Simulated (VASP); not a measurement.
# TiSb2: convergence with the speed settings and k-mesh, part 2 of 4

Aim: find what the speed settings and k-mesh change for TiSb2, and what they cost. The series runs use r2SCAN. The start is a cell from a database of measured crystal structures.

VASP 6.6.1; r2SCAN; plane waves and PAW (Ti_sv, Sb).

Still holding for the runs below: The k-mesh is coarse for a metal.

So far. Step 4 (Speed settings: KPAR = 1, NCORE = 8): Against the first of the series the energy stays within 0.01 meV an atom and the pressure within 0.01 GPa, after 15 cycles in 24 s.

### 5. Speed settings: KPAR = 2, NCORE = 1

Input file INCAR:

```
SYSTEM = TiSb2
PREC = Accurate
ENCUT = 400
EDIFF = 1E-06
NELM = 100
ISMEAR = -1
SIGMA = 0.05
LREAL = .FALSE.
ALGO = Normal
METAGGA = R2SCAN
LASPH = .TRUE.
NBANDS = 28
LORBIT = 11
LWAVE = .FALSE.
LCHARG = .FALSE.
KPAR = 2
NCORE = 1
ISIF = 2
```

Input file POSCAR:

```
TiSb2
1.0
   -3.3300000000      3.3300000000      2.9090000000
    3.3300000000     -3.3300000000      2.9090000000
    3.3300000000      3.3300000000     -2.9090000000
Ti Sb
2 4
Direct
    0.2500000000      0.2500000000      0.0000000000
    0.7500000000      0.7500000000      0.0000000000
    0.6515600000      0.1515600000      0.8031200000
    0.1515600000      0.3484400000      0.5000000000
    0.3484400000      0.8484400000      0.1968800000
    0.8484400000      0.6515600000      0.5000000000
```

Input file KPOINTS:

```
Automatic mesh
0
Gamma
5 5 5
0 0 0
```

The projector-augmented-wave data sets are Ti_sv and Sb (PBE family, release 64).

Launch:

```sh
> mpirun -np 8 vasp_std
```

What it wrote:

```text
[banner, memory and clock lines left out]
running    8 mpi-ranks, on    1 nodes
[...]
[... a notice as in an earlier step ...]

 [... a notice as in an earlier step ...]

 LDA part: xc-table for (None), standard interpolation
 POSCAR, INCAR and KPOINTS ok, starting setup
[...]
entering main loop
       N       E                     dE             d eps       ncg     rms          rms(c)
[... 1 cycle as in an earlier step ...]
DAV:   2    -0.871473604855E+02   -0.39203E+03   -0.38299E+03  1060   0.401E+02
[... 3 cycles as in an earlier step ...]
DAV:   6    -0.131914494900E+03    0.93796E+01   -0.34070E+01  1468   0.469E+01    0.699E+00
[... 2 cycles as in an earlier step ...]
DAV:   9    -0.131218179884E+03   -0.13771E-01   -0.79113E-02  1300   0.173E+00    0.461E-01
DAV:  10    -0.131218363557E+03   -0.18367E-03   -0.25952E-02  1432   0.106E+00    0.132E-01
[... 2 cycles as in an earlier step ...]
DAV:  13    -0.131218674408E+03   -0.49015E-05   -0.27040E-05  1408   0.386E-02    0.152E-02
[... 1 cycle as in an earlier step ...]
DAV:  15    -0.131218671404E+03   -0.99050E-06   -0.95344E-07   736   0.753E-03
   1 F= -.13121867E+03 E0= -.13121462E+03  d E =-.809485E-02
```

Run time: 22 s. Hardware: 8 MPI ranks of Intel Xeon 6975P-C (Granite Rapids), shared host; peak memory 1.2 GiB.

From OUTCAR (step 5):

```text
  Total        0.9199500      0.9199500      0.4091913      0.0000000      0.0000000     -0.0000000
  in kB       11.4230643     11.4230643      5.0809482      0.0000000      0.0000000     -0.0000000
  external PRESSURE =       9.3090256 kB  Pullay stress =       0.0000000 kB

 POSITION                                       TOTAL-FORCE (eV/Angst)
 -----------------------------------------------------------------------------------
      0.00000      0.00000      1.45450         0.000000      0.000000     -0.000000
      0.00000      0.00000      4.36350         0.000000      0.000000     -0.000000
      1.00939      4.33939      0.00000         0.037236      0.037236     -0.000000
      2.32061      1.00939      0.00000        -0.037236      0.037236     -0.000000
      2.32061     -1.00939      2.90900        -0.037236     -0.037236      0.000000
      1.00939      2.32061      2.90900         0.037236     -0.037236      0.000000
 -----------------------------------------------------------------------------------
    total drift:                                0.000000     -0.000000     -0.000000

  FREE ENERGIE OF THE ION-ELECTRON SYSTEM (eV)
  ---------------------------------------------------
  free  energy   TOTEN  =      -131.2186714039 eV

  energy  without entropy=     -131.2105765545  energy(sigma->0) =     -131.21462398

[... 2 parts as in an earlier step ...]

[... 1 further part left out ...]
[key lines of the parts left out:]
E-fermi :   9.7193
```

Against the first of the series the energy stays within 0.01 meV an atom and the pressure within 0.01 GPa, after 15 cycles in 22 s.

### 6. Speed settings: KPAR = 2, NCORE = 4

INCAR: that of step 5 with these lines changed.

```diff
@@ -16,3 +16,3 @@
 KPAR = 2
-NCORE = 1
+NCORE = 4
 ISIF = 2
```

POSCAR is that of step 5.

KPOINTS is that of step 5.

Launch:

```sh
> mpirun -np 8 vasp_std
```

What it wrote:

```text
[banner, memory and clock lines left out]
running    8 mpi-ranks, on    1 nodes
[...]
[... a notice as in an earlier step ...]

 LDA part: xc-table for (None), standard interpolation
 POSCAR, INCAR and KPOINTS ok, starting setup
[...]
entering main loop
       N       E                     dE             d eps       ncg     rms          rms(c)
[... 1 cycle as in an earlier step ...]
DAV:   2    -0.871473604861E+02   -0.39203E+03   -0.38299E+03  1060   0.401E+02
[... 2 cycles as in an earlier step ...]
DAV:   5    -0.141294125365E+03   -0.35979E+00   -0.35944E+00  1508   0.767E+00    0.151E+01
[... 7 cycles as in an earlier step ...]
DAV:  13    -0.131218674407E+03   -0.49012E-05   -0.27040E-05  1408   0.386E-02    0.152E-02
DAV:  14    -0.131218670413E+03    0.39947E-05   -0.16329E-05  1236   0.216E-02    0.306E-03
DAV:  15    -0.131218671404E+03   -0.99138E-06   -0.95344E-07   736   0.753E-03
   1 F= -.13121867E+03 E0= -.13121462E+03  d E =-.809485E-02
```

Wall time 21 s (8 MPI ranks); peak memory 1.1 GiB.

Parts of OUTCAR (step 6):

```text
  Total        0.9199500      0.9199500      0.4091913      0.0000000     -0.0000000      0.0000000
  in kB       11.4230643     11.4230643      5.0809482      0.0000000     -0.0000000      0.0000000
  external PRESSURE =       9.3090256 kB  Pullay stress =       0.0000000 kB

[... 5 parts as in an earlier step ...]

[... 1 further part left out ...]
[key lines of the parts left out:]
E-fermi :   9.7193
```

Against the first of the series the energy stays within 0.01 meV an atom and the pressure within 0.01 GPa, after 15 cycles in 21 s.

### 7. Speed settings: KPAR = 8, NCORE = 1

INCAR: that of step 6 with these lines changed.

```diff
@@ -15,4 +15,4 @@
 LCHARG = .FALSE.
-KPAR = 2
-NCORE = 4
+KPAR = 8
+NCORE = 1
 ISIF = 2
```

POSCAR is that of step 6.

KPOINTS is that of step 6.

Launch:

```sh
> mpirun -np 8 vasp_std
```

What it wrote:

```text
[banner, memory and clock lines left out]
running    8 mpi-ranks, on    1 nodes
[...]
[... a notice as in an earlier step ...]

 [... a notice as in an earlier step ...]

 LDA part: xc-table for (None), standard interpolation
 POSCAR, INCAR and KPOINTS ok, starting setup
[...]
entering main loop
       N       E                     dE             d eps       ncg     rms          rms(c)
DAV:   1     0.304880112332E+03    0.30488E+03   -0.17539E+04  1016   0.132E+03
DAV:   2    -0.871473604872E+02   -0.39203E+03   -0.38299E+03  1060   0.401E+02
[... 5 cycles as in an earlier step ...]
DAV:   8    -0.131204409161E+03    0.39411E-01   -0.93860E-01  1464   0.576E+00    0.109E+00
[... 5 cycles as in an earlier step ...]
DAV:  14    -0.131218670413E+03    0.39940E-05   -0.16329E-05  1236   0.216E-02    0.306E-03
DAV:  15    -0.131218671404E+03   -0.99064E-06   -0.95344E-07   736   0.753E-03
   1 F= -.13121867E+03 E0= -.13121462E+03  d E =-.809485E-02
```

Elapsed: 27 s, on 8 MPI ranks; peak memory 1.9 GiB.

From OUTCAR (step 7):

```text
  Total        0.9199500      0.9199500      0.4091913      0.0000000      0.0000000      0.0000000
  in kB       11.4230645     11.4230645      5.0809483      0.0000000      0.0000000      0.0000000
  external PRESSURE =       9.3090257 kB  Pullay stress =       0.0000000 kB

 POSITION                                       TOTAL-FORCE (eV/Angst)
 -----------------------------------------------------------------------------------
      0.00000      0.00000      1.45450         0.000000      0.000000      0.000000
      0.00000      0.00000      4.36350         0.000000      0.000000      0.000000
      1.00939      4.33939      0.00000         0.037236      0.037236      0.000000
      2.32061      1.00939      0.00000        -0.037236      0.037236      0.000000
      2.32061     -1.00939      2.90900        -0.037236     -0.037236     -0.000000
      1.00939      2.32061      2.90900         0.037236     -0.037236      0.000000
 -----------------------------------------------------------------------------------
    total drift:                                0.000000     -0.000000     -0.000000

  energy  without entropy=     -131.2105765544  energy(sigma->0) =     -131.21462398

[... 3 parts as in an earlier step ...]

[... 1 further part left out ...]
[key lines of the parts left out:]
E-fermi :   9.7193
```

Against the first of the series the energy stays within 0.01 meV an atom and the pressure within 0.01 GPa, after 15 cycles in 27 s.

### 8. Speed settings: LREAL = Auto

INCAR: that of step 7 with these lines changed.

```diff
@@ -7,3 +7,3 @@
 SIGMA = 0.05
-LREAL = .FALSE.
+LREAL = Auto
 ALGO = Normal
@@ -16,3 +16,2 @@
 KPAR = 8
-NCORE = 1
 ISIF = 2
```

POSCAR is that of step 7.

KPOINTS is that of step 7.

Launch:

```sh
> mpirun -np 8 vasp_std
```

What it wrote:

```text
[banner, memory and clock lines left out]
running    8 mpi-ranks, on    1 nodes
[...]
[... a notice as in an earlier step ...]

|                                                                             |
|               ----> ADVICE to this user running VASP <----                  |
|                                                                             |
|     You have a (more or less) 'small supercell' and for smaller cells       |
|     it is recommended to use the reciprocal-space projection scheme!        |
|     The real-space optimization is not efficient for small cells and it     |
|     is also less accurate ...                                               |
|     Therefore, set LREAL=.FALSE. in the INCAR file.                         |
|                                                                             |

 [... a notice as in an earlier step ...]

 LDA part: xc-table for (None), standard interpolation
 POSCAR, INCAR and KPOINTS ok, starting setup
[...]
entering main loop
       N       E                     dE             d eps       ncg     rms          rms(c)
DAV:   1     0.304878794604E+03    0.30488E+03   -0.17539E+04  1016   0.132E+03
DAV:   2    -0.871493156906E+02   -0.39203E+03   -0.38299E+03  1060   0.401E+02
DAV:   3    -0.135938193647E+03   -0.48789E+02   -0.47789E+02  1712   0.124E+02
DAV:   4    -0.140935002531E+03   -0.49968E+01   -0.49610E+01  1528   0.339E+01
[...]
DAV:  13    -0.131219414229E+03   -0.48960E-05   -0.27054E-05  1408   0.386E-02    0.152E-02
DAV:  14    -0.131219410233E+03    0.39951E-05   -0.16331E-05  1236   0.216E-02    0.306E-03
DAV:  15    -0.131219411223E+03   -0.98941E-06   -0.95364E-07   736   0.753E-03
   1 F= -.13121941E+03 E0= -.13121536E+03  d E =-.809479E-02
```

Run time: 28 s. Hardware: 8 MPI ranks; peak memory 1.8 GiB; 3.1 min of CPU time.

OUTCAR, selected parts (step 8):

```text
  Total        0.9059501      0.9059501      0.3693461      0.0000000      0.0000000     -0.0000000
  in kB       11.2492265     11.2492265      4.5861889      0.0000000      0.0000000     -0.0000000
  external PRESSURE =       9.0282140 kB  Pullay stress =       0.0000000 kB

 POSITION                                       TOTAL-FORCE (eV/Angst)
 -----------------------------------------------------------------------------------
      0.00000      0.00000      1.45450        -0.000000      0.000000      0.000000
      0.00000      0.00000      4.36350        -0.000000      0.000000      0.000000
      1.00939      4.33939      0.00000         0.036101      0.036101      0.000000
      2.32061      1.00939      0.00000        -0.036101      0.036101      0.000000
      2.32061     -1.00939      2.90900        -0.036101     -0.036101     -0.000000
      1.00939      2.32061      2.90900         0.036101     -0.036101      0.000000
 -----------------------------------------------------------------------------------
    total drift:                                0.000000     -0.000000     -0.000000

  FREE ENERGIE OF THE ION-ELECTRON SYSTEM (eV)
  ---------------------------------------------------
  free  energy   TOTEN  =      -131.2194112228 eV

  energy  without entropy=     -131.2113164334  energy(sigma->0) =     -131.21536383

[... 2 parts as in an earlier step ...]

[... 1 further part left out ...]
[key lines of the parts left out:]
E-fermi :   9.7193
```

Against the first of the series the energy moves by -0.12 meV an atom and the pressure by -0.03 GPa, after 15 cycles in 28 s.

### 9. Speed settings: NSIM = 1

INCAR: that of step 8 with these lines changed.

```diff
@@ -7,3 +7,3 @@
 SIGMA = 0.05
-LREAL = Auto
+LREAL = .FALSE.
 ALGO = Normal
@@ -17 +17,2 @@
 ISIF = 2
+NSIM = 1
```

POSCAR is that of step 8.

KPOINTS is that of step 8.

Launch:

```sh
> mpirun -np 8 vasp_std
```

What it wrote:

```text
[... set-up lines as in an earlier step ...]
 entering main loop
       N       E                     dE             d eps       ncg     rms          rms(c)
DAV:   1     0.362478087510E+03    0.36248E+03   -0.16716E+04  1050   0.132E+03
DAV:   2    -0.713885158810E+02   -0.43387E+03   -0.41858E+03  1072   0.425E+02
DAV:   3    -0.132503547773E+03   -0.61115E+02   -0.58825E+02  1368   0.147E+02
DAV:   4    -0.140506123371E+03   -0.80026E+01   -0.79050E+01  1474   0.450E+01
[...]
DAV:  13    -0.131218675513E+03   -0.13785E-05   -0.28628E-05  1260   0.414E-02    0.199E-02
DAV:  14    -0.131218670366E+03    0.51477E-05   -0.17761E-05  1208   0.252E-02    0.351E-03
DAV:  15    -0.131218671288E+03   -0.92238E-06   -0.11345E-06   702   0.721E-03
   1 F= -.13121867E+03 E0= -.13121462E+03  d E =-.809490E-02
```

It took 23 s on 8 MPI ranks; peak memory 1.8 GiB.

OUTCAR, selected parts (step 9):

```text
  Total        0.9153592      0.9153592      0.4047737      0.0000000     -0.0000000      0.0000000
  in kB       11.3660608     11.3660608      5.0260955      0.0000000     -0.0000000      0.0000000
  external PRESSURE =       9.2527390 kB  Pullay stress =       0.0000000 kB

 POSITION                                       TOTAL-FORCE (eV/Angst)
 -----------------------------------------------------------------------------------
      0.00000      0.00000      1.45450        -0.000000     -0.000000     -0.000000
      0.00000      0.00000      4.36350         0.000000     -0.000000     -0.000000
      1.00939      4.33939      0.00000         0.037185      0.037185     -0.000000
      2.32061      1.00939      0.00000        -0.037185      0.037185     -0.000000
      2.32061     -1.00939      2.90900        -0.037185     -0.037185      0.000000
      1.00939      2.32061      2.90900         0.037185     -0.037185     -0.000000
 -----------------------------------------------------------------------------------
    total drift:                                0.000000     -0.000000     -0.000000

  FREE ENERGIE OF THE ION-ELECTRON SYSTEM (eV)
  ---------------------------------------------------
  free  energy   TOTEN  =      -131.2186712880 eV

  energy  without entropy=     -131.2105763879  energy(sigma->0) =     -131.21462384

[... 2 parts as in an earlier step ...]

[... 1 further part left out ...]
[key lines of the parts left out:]
E-fermi :   9.7193
```

Against the first of the series the energy stays within 0.01 meV an atom; the pressure moves by -0.01 GPa, after 15 cycles in 23 s.

### 10. Speed settings: NSIM = 8

INCAR: that of step 9 with these lines changed.

```diff
@@ -17,2 +17,2 @@
 ISIF = 2
-NSIM = 1
+NSIM = 8
```

POSCAR is that of step 9.

KPOINTS is that of step 9.

Launch:

```sh
> mpirun -np 8 vasp_std
```

What it wrote:

```text
[... set-up lines as in an earlier step ...]
 entering main loop
       N       E                     dE             d eps       ncg     rms          rms(c)
DAV:   1     0.201536460081E+03    0.20154E+03   -0.18912E+04  1008   0.132E+03
DAV:   2    -0.106568401084E+03   -0.30810E+03   -0.30644E+03  1128   0.352E+02
DAV:   3    -0.139552112804E+03   -0.32984E+02   -0.32765E+02  1992   0.976E+01
DAV:   4    -0.141172887193E+03   -0.16208E+01   -0.16176E+01  1216   0.216E+01
[...]
DAV:  14    -0.131218670537E+03    0.20432E-05   -0.12565E-05  1312   0.191E-02    0.425E-03
DAV:  15    -0.131218671629E+03   -0.10918E-05   -0.77264E-07   744   0.645E-03    0.813E-04
DAV:  16    -0.131218671700E+03   -0.70917E-07   -0.79128E-08   648   0.206E-03
   1 F= -.13121867E+03 E0= -.13121462E+03  d E =-.809429E-02
```

Wall time 26 s (8 MPI ranks); peak memory 1.9 GiB; 2.8 min of CPU time.

From OUTCAR (step 10):

```text
  Total        0.9201458      0.9201458      0.4105485      0.0000000     -0.0000000      0.0000000
  in kB       11.4254956     11.4254956      5.0978014      0.0000000     -0.0000000      0.0000000
  external PRESSURE =       9.3162642 kB  Pullay stress =       0.0000000 kB

 POSITION                                       TOTAL-FORCE (eV/Angst)
 -----------------------------------------------------------------------------------
      0.00000      0.00000      1.45450         0.000000     -0.000000      0.000000
      0.00000      0.00000      4.36350         0.000000     -0.000000      0.000000
      1.00939      4.33939      0.00000         0.037282      0.037282     -0.000000
      2.32061      1.00939      0.00000        -0.037282      0.037282      0.000000
      2.32061     -1.00939      2.90900        -0.037282     -0.037282      0.000000
      1.00939      2.32061      2.90900         0.037282     -0.037282      0.000000
 -----------------------------------------------------------------------------------
    total drift:                                0.000000     -0.000000     -0.000000

  FREE ENERGIE OF THE ION-ELECTRON SYSTEM (eV)
  ---------------------------------------------------
  free  energy   TOTEN  =      -131.2186717001 eV

  energy  without entropy=     -131.2105774096  energy(sigma->0) =     -131.21462455

[... 2 parts as in an earlier step ...]

[... 1 further part left out ...]
[key lines of the parts left out:]
E-fermi :   9.7193
```

Against the first of the series the energy stays within 0.01 meV an atom and the pressure within 0.01 GPa, after 16 cycles in 26 s.

### 11. Speed settings: ALGO = Fast

INCAR: that of step 10 with these lines changed.

```diff
@@ -8,3 +8,3 @@
 LREAL = .FALSE.
-ALGO = Normal
+ALGO = Fast
 METAGGA = R2SCAN
@@ -17,2 +17 @@
 ISIF = 2
-NSIM = 8
```

POSCAR is that of step 10.

KPOINTS is that of step 10.

Launch:

```sh
> mpirun -np 8 vasp_std
```

What it wrote:

```text
[... set-up lines as in an earlier step ...]
 entering main loop
       N       E                     dE             d eps       ncg     rms          rms(c)
[... 5 cycles as in an earlier step ...]
RMM:   6    -0.130975693732E+03    0.10318E+02   -0.23301E+01  1338   0.397E+01    0.443E+00
RMM:   7    -0.131187180105E+03   -0.21149E+00   -0.34018E+00  1606   0.733E+00    0.314E+00
RMM:   8    -0.131297286618E+03   -0.11011E+00   -0.12121E+00  1405   0.679E+00    0.224E+00
RMM:   9    -0.131176364123E+03    0.12092E+00   -0.43127E-01  1530   0.455E+00    0.649E-01
[...]
RMM:  37    -0.131218664310E+03   -0.10679E-05   -0.13547E-05   987   0.127E-02    0.501E-03
RMM:  38    -0.131218665111E+03   -0.80119E-06   -0.11009E-05   955   0.121E-02    0.504E-03
RMM:  39    -0.131218665777E+03   -0.66573E-06   -0.91500E-06   871   0.116E-02
   1 F= -.13121867E+03 E0= -.13121462E+03  d E =-.809360E-02
```

It took 73 s on 8 MPI ranks; peak memory 2 GiB; 8.1 min of CPU time.

OUTCAR, selected parts (step 11):

```text
  Total        0.9340766      0.9340766      0.4264927      0.0000000      0.0000000      0.0000000
  in kB       11.5984746     11.5984746      5.2957814      0.0000000      0.0000000      0.0000000
  external PRESSURE =       9.4975768 kB  Pullay stress =       0.0000000 kB

 POSITION                                       TOTAL-FORCE (eV/Angst)
 -----------------------------------------------------------------------------------
      0.00000      0.00000      1.45450        -0.000000     -0.000000      0.000000
      0.00000      0.00000      4.36350        -0.000000     -0.000000      0.000000
      1.00939      4.33939      0.00000         0.037234      0.037234     -0.000000
      2.32061      1.00939      0.00000        -0.037234      0.037234      0.000000
      2.32061     -1.00939      2.90900        -0.037234     -0.037234      0.000000
      1.00939      2.32061      2.90900         0.037234     -0.037234     -0.000000
 -----------------------------------------------------------------------------------
    total drift:                                0.000000     -0.000000     -0.000000

  FREE ENERGIE OF THE ION-ELECTRON SYSTEM (eV)
  ---------------------------------------------------
  free  energy   TOTEN  =      -131.2186657769 eV

  energy  without entropy=     -131.2105721799  energy(sigma->0) =     -131.21461898

[... 2 parts as in an earlier step ...]

[... 1 further part left out ...]
[key lines of the parts left out:]
E-fermi :   9.7193
```

Against the first of the series the energy stays within 0.01 meV an atom; the pressure moves by +0.02 GPa, after 39 cycles in 73 s.

(Continued in part 3 of 4.)

[Lines on the potential files, build, host, timing and source positions are cut from VASP's logs without a mark.]

[Logs are printed without paths, hosts, clocks, repeated set-up lines and the standing remarks that a program may print on its own settings, such as how far it seeks lower states.]

[Hosts, paths, dates, database ids (printed as entryN), source tags and the programs' standing remarks are cut or masked in the printed files.]

[A measured line is paired with the nearest computed mode of its activity, which favours agreement.]

[In band tables of VASP the shares of atoms and orbitals are scaled to a sum of 1 inside the atoms' spheres.]
